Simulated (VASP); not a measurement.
Computed with PBEsol GGA, VASP's PBE PAW potentials (set 64) (plane waves; VASP 6.6.1). For the first row: Run with 520 eV cut-off, 12×12×9 Γ-centred mesh, tetrahedra with Blöchl corrections, potentials C Ta_pv.

```json
[
 {"system": "TaC (relaxed from the CrB structure, space group Cmcm)", "energy (eV/atom)": "-11.1040"},
 {"system": "C (graphite)", "energy (eV/atom)": "-9.6457"},
 {"system": "Ta (bcc)", "energy (eV/atom)": "-12.5464"}
]
```

The references are the elements' solids at the same level; no temperature or zero-point terms are added.   Without a dispersion term in the relaxation, distances and binding between the weakly bound layers, chains or molecules are unreliable, and so is what depends on them.

The Cmcm cell of TaC is hypothetical: real TaC has the rocksalt structure, which is much more stable.

What is the formation energy per atom of TaC in this Cmcm structure?

The references average (2×(-9.6457) + 2×(-12.5464))/4 = -11.0960 eV, so the formation energy is -11.1040 − (-11.0960) = -0.008 eV/atom.
